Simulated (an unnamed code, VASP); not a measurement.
# CF (F-CC-F chair bilayer, AA): VASP beside the unnamed code

Wanted: the spread between two codes on one cell, functional and k mesh. Of the first pair: The structure shown is the start of the unnamed-code relaxation below; VASP solves that cell, so the two are compared at the walk's first step.

Program: the unnamed code. Level of theory: plane waves, with VASP 6.6.1 beside it; PBE with D3(BJ). Results are calculated unless marked as measured.

## (1) Set-up

The cell holds 8 atoms: 4 F and 4 C. Cell: a = 2.508 Å, b = 2.508 Å, c = 41.867 Å, α = 90.0°, β = 90.0°, γ = 120.0°. Vacuum lies along c. The height across the vacuum is the one that the program set for its solve, not the one typed.

## (2) the unnamed code: relaxation, PBE with D3(BJ)

The unnamed code runs on its default PAW (the set named soft_2) files.

The two programs are compared at the cell with which this relaxation starts, whose forces are those of its first step.

Input file input.yaml:

```yaml
crystal:
  lattice:
    - [2.508, 0.0, 0.0]
    - [-1.254, 2.1719917127, 0.0]
    - [0.0, 0.0, 27.0333333333]
  atoms:
    - { symbol: F, position: [0.6666666667, 0.3333333333, 0.3329223181] }
    - { symbol: C, position: [0.6666666667, 0.3333333333, 0.3821208385] }
    - { symbol: C, position: [0.3333333333, 0.6666666667, 0.4008631319] }
    - { symbol: F, position: [0.3333333333, 0.6666666667, 0.4500616523] }
    - { symbol: F, position: [0.6666666667, 0.3333333333, 0.5499383477] }
    - { symbol: C, position: [0.6666666667, 0.3333333333, 0.5991368681] }
    - { symbol: C, position: [0.3333333333, 0.6666666667, 0.6178791615] }
    - { symbol: F, position: [0.3333333333, 0.6666666667, 0.6670776819] }
  periodic: [true, true, false]
kpoints:
  mp_grid: { grid: [18, 18, 1] }
hamiltonian:
  xc: pbe
  dispersion: d3bj
scf:
  occupations: { method: fermi_dirac, width: 0.05 }
  convergence: { dr2_threshold: 1.0e-09 }
relax:
  f_tol: 0.004
  max_steps: 90
  cell: {}
output:
  write_potential: true
  write_density: true
  volumetric_format: npy
```

Run with:

```console
$ dft run input.yaml --threads 4 --pin off --max-ram 6144MiB --backend cpu --events-out ev --progress --plain --runs-dir out
```

Numbers of over 12 decimals in the logs are rounded to 6 here.

Log:

```text
Warning: crystal.periodic: the lattice vector that does not repeat stood 0.000° off the slab's normal, 27.033 Å along it as the deck builds it. The run solves the slab on a vector along the normal, 41.867 Å long, with every atom where it was (on the deck's vector they left 18.00 Å outside them, and the widest stretch free of ions among them is 2.70 Å). A fractional position that the run reports is one of the run's ce [...]
Warning: relax.cell: scf.convergence.dr2_threshold = 1e-9 eV is looser than the 2.20831122434e-10 eV advised for a relaxation that steers and ends on the stress (1e-10 eV for each atom of the cell: 8, times the square of relax.cell.stress_2d_tol = 0.05 N/m over 19.0 Å (the atoms' height at the walk's start and 5 Å past either face), 2.627e-2 GPa, over a crystal's default 0.05). What an SCF threshold leaves in a stress goes as its square root, and in the free energy as the threshold itself, and one threshold admits the most on a small cell: [figures from the program's tests cut] Set scf.convergence.dr2_threshold to 2.20831122434e-10 eV or tighter. [rest of the remark cut]
crystal.periodic: the lattice vector that does not repeat stood 0.000° off the slab's normal, 27.033 Å along it as the deck builds it. The run solves the slab on a vector along the normal, 41.867 Å long, with every atom where it was (on the deck's vector they left 18.00 Å outside them, and the widest stretch free of ions among them is 2.70 Å). A fractional position that the run reports is one of the run's cell, which [...]
Engine: dft, aarch64-unknown-linux-gnu
Pseudopotentials: kind: paw
Pseudopotential: F, paw, valence charge 7, recommended cutoff 420 eV (normal), F.paw
Pseudopotential: C, paw, valence charge 4, recommended cutoff 420 eV (normal), C.paw
Functional definition: PBE
  parameter kappa = 0.804
[...]
SCF iter   5: F=—  HF=-4233.268595 eV  |F-HF|=—  |Δ(HF+E_count)|=   1.47e-9  Δρ=8.74e-7  dr2=1.19e-9  ethr=2.34e-11  ⟨swp⟩=3.4  Hψ=2255  notcnv=0
SCF iter   6: F=-4233.268595 eV  HF=-4233.268595 eV  |F-HF|=3.37e-11  |Δ(HF+E_count)|=  9.00e-11  Δρ=2.41e-7  dr2=6.19e-11  ethr=2.27e-12  ⟨swp⟩=10.1  Hψ=7715  notcnv=0
SCF 11 converged in 6 iterations: F = -4233.268595 eV  dr2 = 6.19e-11
relax step  11: F+E_penalty+E_count = -4233.26859513 eV  Δ(F+E_penalty+E_count) = +1.054e-4 eV  max|allowed force component| = 3.442e-5 eV/Å  Δτ_max = 0.0001 Å  P = +0.000 N/m  Ω = 244.696 Å³  energy of the carried Pulay correction = -1.075e-4 eV  fix = [c, alpha, beta]  reactions: c +0.000 N/m  (6 SCF iters, accepted)
iter 1 solved again at ethr=2.10e-7 eV; its pass at ethr=3.10e-3 eV (dr2=9.24e-5 eV) is discarded
SCF iter   1: F=—  HF=-4233.268555 eV  |F-HF|=—  |Δ(HF+E_count)|=         —  Δρ=2.71e-6  dr2=2.85e-9  ethr=2.10e-7  ⟨swp⟩=5.9  Hψ=13089  notcnv=0
eigensolver tolerance schedule: the retry pair's looser diagonalisation over-reported the residual by 32431.79 of it (diagonalisation noise at an unbounded share of the residual, at the tolerance the schedule requests for it); recorded, not acted on — ethr = c·dr2/N_el stays at c = 1.0e-1
preconditioner: auto → Resta (q_TF=auto, 2.050 Å⁻¹)  ε∞=1.7  [insulator: Δε(μ)=3.090 eV  Ē_g=18.432 eV  σ=0.050 eV  W_gap=1.00  n_scr=26 (ndim 8)  ℏωp=15.7 eV  f_vac=0.722  D(μ)=0.00/eV (n_scr^D=0)  ε∞_Penn≈1.7  vacuum switching on, ρ_ref=2.5e-2 e/Å³]
SCF iter   2: F=—  HF=-4233.268740 eV  |F-HF|=—  |Δ(HF+E_count)|=   1.85e-4  Δρ=1.10e-6  dr2=6.79e-10  ethr=2.27e-12  ⟨swp⟩=18.0  Hψ=13333  notcnv=0
SCF iter   3: F=-4233.268740 eV  HF=-4233.268740 eV  |F-HF|=5.18e-11  |Δ(HF+E_count)|=  8.46e-10  Δρ=5.55e-7  dr2=1.82e-10  ethr=1.54e-12  ⟨swp⟩=7.2  Hψ=7348  notcnv=0
SCF 12 converged in 3 iterations: F = -4233.268740 eV  dr2 = 1.82e-10
relax step  12: F+E_penalty+E_count = -4233.26873992 eV  Δ(F+E_penalty+E_count) = -1.448e-4 eV  max|allowed force component| = 4.776e-5 eV/Å  Δτ_max = 0.0000 Å  P = +0.003 N/m  Ω = 244.696 Å³  fix = [c, alpha, beta]  reactions: c +0.000 N/m  stress off target by 2.68e-3 N/m on what of the cell is left free  SCF on the basis re-selected at this cell (its energy is not comparable with the rows above)  (3 SCF iters)
basis re-selected at this cell: Δ(F+E_penalty+E_count) = -1.448e-4 eV, ΔP = +0.002 N/m vs the last step (what re-selecting the basis moved, of the pressure what is left beyond the Pulay correction that the steps carried, after the strain that the cell walked since its last selection, with what the two solves' SCF thresholds leave and, on support functions, any second-order correction that the steps lacked; it is no m [...]
WARN: The output density's exchange-correlation potential varies sharply where the density is thin. Do not read a vacuum level from v_tot or v_xc, or from such a field of the output density. On a cell that repeats whose density bears no net charge and no dipole along the vacuum's axis use v_es (v_loc + v_h of the components); under efield.dipole_correction with no amplitude use v_es + v_field, which holds any externa [...]
SCF converged after 3 iterations
Free energy (F): -4233.268740 eV
Harris-Foulkes:  -4233.268740 eV  (|F-HF|=5.18e-11)
Internal energy: -4233.268740 eV  (E = F + TS)
E sigma→0 (E₀):  -4233.268740 eV
Fermi energy:    -6.105189 eV
--- Per-component energies (eV) ---
  E_band       = -764.584343
  E_kinetic    = 1183.140520
  E_local      = -203850.662170  (includes V_loc(G=0)·N_el)
  E_nonlocal   = 399.048345
  E_hartree    = 101218.162838
  E_xc         = -508.206359
  E_vxc        = -643.417952  (∫ρ·V_xc dr)
  E_paw        = -1197.472867  (= ΣΔE_a)
  E_vpaw       = -289.025629  (= ΣTr[D̂ρ^β])
  E_aug_tail   = 0.008285  (compensation charges beyond the density's cutoff)
  E_ewald      = 98523.357821
  E_disp       = -0.645153  (pairwise vdW)
  E_smearing   = -0.000000  (= −TS)
  E_closure    = 0.000000  (closes the sum)
  Σ components = -4233.268740   (vs F -4233.268740, Δ=0.00e0)
--- Forces (eV/Å), atoms counted from 1 ---
  atom   1  F      0.00000000    -0.00000000     0.00002185
  atom   2  C      0.00000000     0.00000000    -0.00004776
  atom   3  C      0.00000000    -0.00000000     0.00004426
  atom   4  F      0.00000000     0.00000000    -0.00003652
  atom   5  F      0.00000000    -0.00000000     0.00003652
  atom   6  C      0.00000000     0.00000000    -0.00004426
  atom   7  C     -0.00000000    -0.00000000     0.00004776
  atom   8  F      0.00000000     0.00000000    -0.00002185
  max |Σ_I F_I| component: 3.70e-17 eV/Å
--- 2D stress c σ (N/m, compression-positive) ---
        0.002682       0.000000       0.000000
        0.000000       0.002682       0.000000
        0.000000       0.000000       0.000000
  P = ½ c Tr σ = 0.0027 N/m
--- Band table (eV; the first three rows and the last of 37) ---
  k-point 0: bands = ["-33.3084", "-33.2857", "-32.8105", "-32.7836", "-24.0502", "-24.0142", "-16.8906", "-16.6529", "-13.9190", "-13.6144", "-11.9566", "-11.9566", "-11.9509", "-11.9509", "-10.8079", "-10.8079", "-10.7973", "-10.7973", "-7.6987", "-7.6987", "-7.6928", "-7.6928", "-4.6030", "-4.3316", "-0.2933", "-0.2933", "-0.2889", "-0.2889", "-0.2334", "-0.2233"]
  k-point 1: bands = ["-33.2809", "-33.2583", "-32.7905", "-32.7640", "-24.0022", "-23.9669", "-16.8635", "-16.6289", "-13.9396", "-13.6392", "-12.1671", "-12.1633", "-12.0245", "-12.0185", "-10.8635", "-10.8515", "-10.8194", "-10.8081", "-7.9192", "-7.9123", "-7.7766", "-7.7697", "-4.4245", "-4.1514", "-0.2768", "-0.2694", "-0.1213", "-0.1126", "-0.0837", "-0.0797"]
  k-point 2: bands = ["-33.2004", "-33.1785", "-32.7327", "-32.7072", "-23.8583", "-23.8252", "-16.7862", "-16.5605", "-14.0076", "-13.7212", "-12.7433", "-12.7369", "-12.2146", "-12.2081", "-11.0249", "-11.0075", "-10.8551", "-10.8417", "-8.4586", "-8.4519", "-7.9770", "-7.9677", "-4.0073", "-3.7407", "-0.2262 (-0.2263°)", "-0.1925 (-0.1926°)", "0.1707 (0.1622°)", "0.1932 (0.1833°)", "0.4936", "0.4980"]
  k-point 36: bands = ["-32.0886", "-32.0886", "-32.0789", "-32.0789", "-19.3745", "-19.3745", "-19.3627", "-19.3627", "-17.0437", "-17.0370", "-14.8829", "-14.8829", "-14.8204", "-14.8204", "-12.7703", "-12.7107", "-11.4037", "-11.4037", "-11.3288", "-11.3288", "-10.7332", "-10.6637", "1.2292", "1.2292", "1.2861", "1.2861", "3.2535", "3.3140", "4.8129", "4.8129"]
  ° read free of the cell's end (the report's vacuum.weakly_bound_levels)
--- Relaxed structure (9 steps of the walk, 9 accepted, 3 SCFs on fresh bases) ---
  F+E_penalty+E_count = -4233.26873992 eV   max|allowed force component| = 4.776e-5 eV/Å   (the final SCF, on the basis selected at the relaxed cell)
  cell:  # Å, volume = 244.6964 Å³
    - [2.597851, 0, 0]
    - [-1.298926, 2.249805, 0]
    - [0, 0, 41.866667]
  atoms:
    - { symbol: F, position: [0.666667, 0.333333, 0.213292] }
    - { symbol: C, position: [0.666667, 0.333333, 0.246050] }
    - { symbol: C, position: [0.333333, 0.666667, 0.257805] }
    - { symbol: F, position: [0.333333, 0.666667, 0.290555] }
    - { symbol: F, position: [0.666667, 0.333333, 0.355145] }
    - { symbol: C, position: [0.666667, 0.333333, 0.387896] }
    - { symbol: C, position: [0.333333, 0.666667, 0.399651] }
    - { symbol: F, position: [0.333333, 0.666667, 0.432408] }
```

Wall time 54 s (4 threads of Arm Neoverse V1, shared host).

The column dr2 measures how far the density is from self-consistency, as an energy; F and HF (Harris–Foulkes) agree once it is small.

## (3) VASP: single point, PBE with D3(BJ), start cell, pair 1

The same cell, functional, mesh and smearing now go to VASP, with its own data sets.

Lines of VASP's logs that name or quote its potential files are left out.

Input file INCAR:

```
SYSTEM = CF
PREC = Accurate
ENCUT = 520
EDIFF = 1E-06
NELM = 120
ISMEAR = -1
SIGMA = 0.05
LREAL = .FALSE.
ALGO = Normal
GGA = PE
IVDW = 12
NBANDS = 30
LORBIT = 11
LWAVE = .FALSE.
LCHARG = .FALSE.
ISIF = 2
LDIPOL = .TRUE.
IDIPOL = 3
DIPOL = 0.5 0.5 0.323
LVHAR = .TRUE.
LASPH = .TRUE.
GGA_COMPAT = .FALSE.
EFERMI = MIDGAP
NELMDL = -8
KPAR = 2
```

Input file POSCAR:

```
CF
1.0
    2.5080000000      0.0000000000      0.0000000000
   -1.2540000000      2.1719920000      0.0000000000
    0.0000000000      0.0000000000     41.8666670000
F C
4 4
Direct
    0.6666665899      0.3333331799      0.2149681512
    0.3333331799      0.6666663597      0.2906051012
    0.6666665899      0.3333331799      0.3550955465
    0.3333331799      0.6666663597      0.4307324727
    0.6666665899      0.3333331799      0.2467356668
    0.3333331799      0.6666663597      0.2588375855
    0.6666665899      0.3333331799      0.3868630622
    0.3333331799      0.6666663597      0.3989649570
```

Input file KPOINTS:

```
Automatic mesh
0
Gamma
18 18 1
0 0 0
```

PAW data sets: F and C (PBE family, release 64).

Run with:

```console
$ mpirun -np 2 vasp_std
```

Log:

```text
[banner, memory and clock lines left out]
running    2 mpi-ranks, on    1 nodes
 distrk:  each k-point on    1 cores,    2 groups
 distr:  one band on    1 cores,    1 groups

 POSCAR found type information on POSCAR F C
 POSCAR found :  2 types and       8 ions
 LDA part: xc-table for (Slater+PW92), standard interpolation
 POSCAR, INCAR and KPOINTS ok, starting setup
 FFT: planning ... GRIDC
 FFT: planning ... GRID_SOFT
 FFT: planning ... GRID
 WAVECAR not read
 entering main loop
       N       E                     dE             d eps       ncg     rms          rms(c)
DAV:   1     0.401835248845E+03    0.40184E+03   -0.21195E+04  2532   0.121E+03
DAV:   2    -0.124988818169E+02   -0.41433E+03   -0.38966E+03  3058   0.310E+02
DAV:   3    -0.515216039087E+02   -0.39023E+02   -0.38900E+02  2942   0.107E+02
DAV:   4    -0.520142885869E+02   -0.49268E+00   -0.49148E+00  2860   0.138E+01
DAV:   5    -0.520234373848E+02   -0.91488E-02   -0.91390E-02  2884   0.176E+00
DAV:   6    -0.520237204305E+02   -0.28305E-03   -0.28287E-03  2928   0.291E-01
DAV:   7    -0.520237310233E+02   -0.10593E-04   -0.10583E-04  2946   0.497E-02
DAV:   8    -0.520237315227E+02   -0.49944E-06   -0.49914E-06  2754   0.965E-03    0.119E+01
DAV:   9    -0.502621345830E+02    0.17616E+01   -0.30147E+00  2568   0.126E+01    0.649E+00
DAV:  10    -0.499114226566E+02    0.35071E+00   -0.75156E-01  2816   0.607E+00    0.217E+00
DAV:  11    -0.499180493155E+02   -0.66267E-02   -0.15188E-01  2994   0.294E+00    0.575E-01
DAV:  12    -0.499162906096E+02    0.17587E-02   -0.19854E-02  2800   0.128E+00    0.241E-01
DAV:  13    -0.499162881643E+02    0.24453E-05   -0.45706E-03  2868   0.460E-01    0.362E-02
DAV:  14    -0.499163095338E+02   -0.21370E-04   -0.12697E-04  2892   0.842E-02    0.165E-02
DAV:  15    -0.499163643126E+02   -0.54779E-04   -0.18967E-05  2812   0.303E-02    0.638E-03
DAV:  16    -0.499163874841E+02   -0.23171E-04   -0.18486E-06  2610   0.115E-02    0.206E-03
DAV:  17    -0.499164136774E+02   -0.26193E-04   -0.75455E-07  2194   0.869E-03    0.152E-03
DAV:  18    -0.499164310261E+02   -0.17349E-04   -0.31121E-07  2116   0.435E-03    0.876E-04
DAV:  19    -0.499164476635E+02   -0.16637E-04   -0.27832E-07  2138   0.232E-03    0.652E-04
DAV:  20    -0.499164556998E+02   -0.80362E-05   -0.29666E-07  2164   0.328E-03    0.426E-04
DAV:  21    -0.499164582175E+02   -0.25178E-05   -0.37257E-08  2040   0.133E-03    0.277E-04
DAV:  22    -0.499164598276E+02   -0.16101E-05   -0.14877E-08  1912   0.112E-03    0.197E-04
DAV:  23    -0.499164612282E+02   -0.14006E-05   -0.18467E-08  2066   0.759E-04    0.145E-04
DAV:  24    -0.499164620118E+02   -0.78356E-06   -0.15839E-08  2092   0.501E-04
   1 F= -.50613640E+02 E0= -.50613640E+02  d E =-.269507E-14
```

From OUTCAR (step 3):

```text
ion  position               nearest neighbor table
   1  0.667  0.333  0.215-   5 1.33
   2  0.333  0.667  0.291-   6 1.33
   3  0.667  0.333  0.355-   7 1.33
   4  0.333  0.667  0.431-   8 1.33
   5  0.667  0.333  0.247-   1 1.33   6 1.53   6 1.53   6 1.53
   6  0.333  0.667  0.259-   2 1.33   5 1.53   5 1.53   5 1.53
   7  0.667  0.333  0.387-   3 1.33   8 1.53   8 1.53   8 1.53
   8  0.333  0.667  0.399-   4 1.33   7 1.53   7 1.53   7 1.53

  LATTYP: Found a hexagonal cell.
 ALAT       =     2.5080000000
 C/A-ratio  =    16.6932484051

 Subroutine GETGRP returns: Found 12 space group operations
 (whereof  6 operations were pure point group operations)

The static configuration has the point symmetry C_3v.
 The point group associated with its full space group is D_3d.

 Found     37 irreducible k-points:

   k-points           NKPTS =     37   k-points in BZ     NKDIM =     37   number of bands    NBANDS=     30

   dimension x,y,z NGX =    20 NGY =   20 NGZ =  320
   dimension x,y,z NGXF=    40 NGYF=   40 NGZF=  640

   ENCUT  =  520.0 eV  38.22 Ry    6.18 a.u.   4.66  4.66 77.84*2*pi/ulx,y,z

   NELECT =      44.0000    total number of electrons

 k-points in reciprocal lattice and weights: Automatic mesh
   0.00000000  0.00000000  0.00000000       0.003
   0.05555556 -0.00000000  0.00000000       0.019
   0.11111111 -0.00000000  0.00000000       0.019
   0.16666667  0.00000000  0.00000000       0.019
   0.22222222  0.00000000  0.00000000       0.019
   0.27777778 -0.00000000  0.00000000       0.019
   0.33333333  0.00000000  0.00000000       0.019
   0.38888889  0.00000000  0.00000000       0.019
   0.44444444  0.00000000  0.00000000       0.019
[...]
0.33333333  0.27777778  0.00000000       0.037
   0.33333333  0.33333333  0.00000000       0.006

 dipolmoment           0.000000      0.000000     -0.000011 electrons x Angstroem

 average (electrostatic) potential at core
       1 -84.6609       2 -84.6632       3 -84.6633       4 -84.6612       5 -60.4526
       6 -60.4518       7 -60.4521       8 -60.4529

 E-fermi :  -2.8253

 k-point     1 :       0.0000    0.0000    0.0000
  band No.  band energies     occupation
    ...
     18      -7.8837      2.00000
     19      -4.3749      2.00000
     20      -4.3749      2.00000
     21      -4.3692      2.00000
     22      -4.3692      2.00000
     23      -1.2813      0.00000
     24      -0.9811      0.00000
     25       2.6936      0.00000
     26       2.7107      0.00000
     27       2.9142      0.00000
    ...

 k-point     2 :       0.0556   -0.0000    0.0000
  band No.  band energies     occupation
    ...
     18      -7.8971      2.00000
     19      -4.6190      2.00000
     20      -4.6127      2.00000
     21      -4.4661      2.00000
     22      -4.4597      2.00000
     23      -1.0869      0.00000
     24      -0.7857      0.00000
     25       2.7864      0.00000
     26       2.8054      0.00000
     27       3.0108      0.00000
    ...

 k-point     3 :       0.1111   -0.0000    0.0000
  band No.  band energies     occupation
    ...
     18      -7.9386      2.00000
     19      -5.2217      2.00000
     20      -5.2149      2.00000
     21      -4.6999      2.00000
     22      -4.6915      2.00000
     23      -0.6338      0.00000
     24      -0.3421      0.00000
     25       3.0469      0.00000
     26       3.0667      0.00000
     27       3.2962      0.00000
    ...

 Edisp (eV)   -0.69718

  Total       7.49993     7.49993    12.17305     0.00000     0.00000     0.00000
  in kB      52.68825    52.68826    85.51768     0.00000     0.00000     0.00000
  external pressure =       63.63 kB  Pullay stress =        0.00 kB

  energy-cutoff  :      520.00
  volume of cell :      228.06
      direct lattice vectors                 reciprocal lattice vectors
     2.508000000  0.000000000  0.000000000     0.398724083  0.230203426  0.000000000
    -1.254000000  2.171992000  0.000000000     0.000000000  0.460406852  0.000000000
     0.000000000  0.000000000 41.866667000     0.000000000  0.000000000  0.023885350

 POSITION                                       TOTAL-FORCE (eV/Angst)
 -----------------------------------------------------------------------------------
      1.25400      0.72400      9.00000         0.000000      0.000000     -2.214894
      0.00000      1.44799     12.16667        -0.000000      0.000000      2.196568
      1.25400      0.72400     14.86667         0.000000     -0.000000     -2.196568
      0.00000      1.44799     18.03333        -0.000000     -0.000000      2.214894
      1.25400      0.72400     10.33000         0.000000      0.000000      1.582294
      0.00000      1.44799     10.83667         0.000000      0.000000     -1.568097
      1.25400      0.72400     16.19667         0.000000     -0.000000      1.568097
      0.00000      1.44799     16.70333         0.000000     -0.000000     -1.582294
 -----------------------------------------------------------------------------------
    total drift:                               -0.000000      0.004295     -0.003169

  FREE ENERGIE OF THE ION-ELECTRON SYSTEM (eV)
  ---------------------------------------------------
  free  energy   TOTEN  =       -50.6136398346 eV

  energy  without entropy=      -50.6136398346  energy(sigma->0) =      -50.61363983

 vacuum level on the upper side and lower side of the slab         2.879         2.880

 total charge
# of ion       s       p       d       tot
------------------------------------------
    1        1.754   4.407   0.000   6.161
    2        1.754   4.407   0.000   6.162
    3        1.754   4.407   0.000   6.162
    4        1.754   4.407   0.000   6.161
    5        0.840   1.731   0.000   2.571
    6        0.840   1.731   0.000   2.571
    7        0.840   1.731   0.000   2.571
    8        0.840   1.731   0.000   2.571
--------------------------------------------------
tot         10.376  24.553   0.000  34.929

[... 3 further parts left out ...]
```

(Part 1 of 2 ends here.)

[Lines on the potential files, build, host, timing and source positions are cut from VASP's logs without a mark.]

[Logs are printed without paths, hosts, clocks, repeated set-up lines and the standing remarks that a program may print on its own settings, such as how far it seeks lower states.]

[Hosts, paths, dates, database ids (printed as entryN), source tags and the programs' standing remarks are cut or masked in the printed files.]

[VASP runs that did not converge can be left out without a line of their own.]
